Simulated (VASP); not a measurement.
Method: PBE GGA with D4 dispersion, VASP's PBE PAW potentials (set 64) (plane waves; VASP).

A VASP calculation is set up with these files.

**KPOINTS**
```
k-points along high-symmetry lines
15
Line-mode
Reciprocal
  0.000000   0.000000   0.000000 ! GAMMA
  0.500000   0.000000   0.500000 ! X

  0.500000   0.000000   0.500000 ! X
  0.625000   0.250000   0.625000 ! U

  0.375000   0.375000   0.750000 ! K
  0.000000   0.000000   0.000000 ! GAMMA

  0.000000   0.000000   0.000000 ! GAMMA
  0.500000   0.500000   0.500000 ! L

  0.500000   0.500000   0.500000 ! L
  0.500000   0.250000   0.750000 ! W

  0.500000   0.250000   0.750000 ! W
  0.500000   0.000000   0.500000 ! X
```

**POSCAR**
```
NbC
1
   -0.0000000000     2.2288117435     2.2288117435
    2.2288117435    -0.0000000000     2.2288117435
    2.2288117435     2.2288117435     0.0000000000
Nb C
1 1
Direct
  0.0000000000   0.0000000000   0.0000000000
  0.5000000000   0.5000000000   0.5000000000
```

**INCAR**
```
LORBIT = 11
NELM = 100   # most electronic steps
ICHARG = 11   # fixed density
SYSTEM = NbC
LCHARG = .FALSE.
IVDW = 13
ENCUT = 520
ISMEAR = 0   # Gaussian
SIGMA = 0.05   # width (eV)
LASPH = .TRUE.
EDIFF = 1E-7   # SCF stop (eV)
LMAXMIX = 4   # l cut-off of mixed one-centre charges
PREC = Accurate
GGA = PE   # PBE
LREAL = .FALSE.   # projection in real space or not
ALGO = Normal
LWAVE = .FALSE.
```

POTCAR, in this order: Nb_sv C (PBE.64 set). Program: vasp_std. Read from the step before: CHGCAR.

The run wrote:

**OUTCAR**
```
 ion  position               nearest neighbor table
   1  0.000  0.000  0.000-   2 2.23   2 2.23   2 2.23   2 2.23   2 2.23   2 2.23
   2  0.500  0.500  0.500-   1 2.23   1 2.23   1 2.23   1 2.23   1 2.23   1 2.23
  LATTYP: Found a face centered cubic cell.
 ALAT       =     4.4576234870
 Subroutine PRICEL returns:
 Original cell was already a primitive cell.
 Subroutine GETGRP returns: Found 48 space group operations
The static configuration has the point symmetry O_h .
The dynamic configuration has the point symmetry O_h .
 Subroutine INISYM returns: Found 48 space group operations
   k-points           NKPTS =     90   k-points in BZ     NKDIM =     90   number of bands    NBANDS=     12
   number of dos      NEDOS =    301   number of ions     NIONS =      2
   total plane-waves  NPLWV =  13824
   dimension x,y,z NGX =    24 NGY =   24 NGZ =   24
   dimension x,y,z NGXF=    48 NGYF=   48 NGZF=   48
   ions per type =               1   1
   PREC   = accura    normal or accurate (medium, high low for compatibility)
   ISTART =      0    job   : 0-new  1-cont  2-samecut
   ICHARG =     11    charge: 1-file 2-atom 10-const
   ISPIN  =      1    spin polarized calculation?
   LNONCOLLINEAR =      F non collinear calculations
   LSORBIT =      F    spin-orbit coupling
   INIWAV =      1    electr: 0-lowe 1-rand  2-diag
   ENCUT  =  520.0 eV  38.22 Ry    6.18 a.u.   5.86  5.86  5.86*2*pi/ulx,y,z
   NELM   =    100;   NELMIN=  2; NELMDL= -5     # of ELM steps
   EDIFF  = 0.1E-06   stopping-criterion for ELM
   LREAL  =      F    real-space projection
   NLSPLINE    = F    spline interpolate recip. space projectors
   LMAXMIX     =    4 max onsite mixed and CHGCAR
   VOSKOWN=      0    Vosko Wilk Nusair interpolation
   EDIFFG = 0.1E-05   stopping-criterion for IOM
   NSW    =      0    number of steps for IOM
   NBLOCK =      1;   KBLOCK =      1    inner block; outer block
   IBRION =     -1    ionic relax: 0-MD 1-quasi-New 2-CG
   NFREE  =      0    steps in history (QN), initial steepest desc. (CG)
   ISIF   =      2    stress and relaxation
   ISYM   =      2    0-nonsym 1-usesym 2-fastsym
   TEIN   =    0.0    initial temperature
   TEBEG  =    0.0;   TEEND  =   0.0 temperature during run
...
```

### OSZICAR
```
       N       E                     dE             d eps       ncg     rms          rms(c)
DAV:   1     0.153061734189E+03    0.15306E+03   -0.94207E+03  2168   0.142E+03
DAV:   2    -0.914661298109E+01   -0.16221E+03   -0.15631E+03  2460   0.501E+02
DAV:   3    -0.171798139482E+02   -0.80332E+01   -0.74595E+01  3256   0.876E+01
DAV:   4    -0.176677175142E+02   -0.48790E+00   -0.47089E+00  3156   0.203E+01
DAV:   5    -0.176962942225E+02   -0.28577E-01   -0.28342E-01  3380   0.387E+00
DAV:   6    -0.176975076480E+02   -0.12134E-02   -0.12109E-02  3192   0.530E-01
DAV:   7    -0.176975358894E+02   -0.28241E-04   -0.28214E-04  3240   0.574E-02
DAV:   8    -0.176975385528E+02   -0.26633E-05   -0.26634E-05  2744   0.939E-03
DAV:   9    -0.176975386442E+02   -0.91459E-07   -0.90662E-07  2100   0.216E-03
   1 F= -.18374541E+02 E0= -.18373892E+02  d E =-.129757E-02
```

OUTCAR:
```
 val. band max:       12.1113535166   @ k =   0.5000   0.1071   0.6071

 cond. band min:      12.1230226002   @ k =   0.0357   0.0357   0.0357



 k-point     1 :       0.0000    0.0000    0.0000
  band No.  band energies     occupation
      1     -43.0496      2.00000
      2     -18.7495      2.00000
      3     -18.7495      2.00000
      4     -18.7495      2.00000
      5      -0.7986      2.00000
      6      11.3758      2.00000
      7      11.3758      2.00000
      8      11.3758      2.00000
      9      12.4652      0.00000
     10      12.4652      0.00000
     11      12.4652      0.00000
     12      13.0584      0.00000

 k-point     2 :       0.0357    0.0000    0.0357
  band No.  band energies     occupation
      1     -43.0478      2.00000
      2     -18.7603      2.00000
      3     -18.7533      2.00000
      4     -18.7533      2.00000
      5      -0.7546      2.00000
      6      11.2634      2.00000
      7      11.2634      2.00000
      8      11.3221      2.00000
      9      11.6652      2.00000
     10      12.6374      0.00000
     11      12.6374      0.00000
     12      13.0760      0.00000

 k-point     3 :       0.0714    0.0000    0.0714
  band No.  band energies     occupation
      1     -43.0424      2.00000
      2     -18.7921      2.00000
      3     -18.7643      2.00000
      4     -18.7643      2.00000
      5      -0.6262      2.00000
      6      10.6683      2.00000
      7      11.0460      2.00000
      8      11.0460      2.00000
      9      11.1685      2.00000
     10      13.0309      0.00000
     11      13.0309      0.00000
     12      13.1282      0.00000

 k-point     4 :       0.1071    0.0000    0.1071
  band No.  band energies     occupation
      1     -43.0337      2.00000
      2     -18.8426      2.00000
      3     -18.7820      2.00000
      4     -18.7820      2.00000
      5      -0.4238      2.00000
      6       9.7300      2.00000
      7      10.8399      2.00000
...
```

The density is held fixed in this step, so its total energy and stress have no physical meaning.

The compound is NbC in the rock salt structure. It was relaxed first. The electron count is odd and the run is not spin-polarised, which forces a metal.
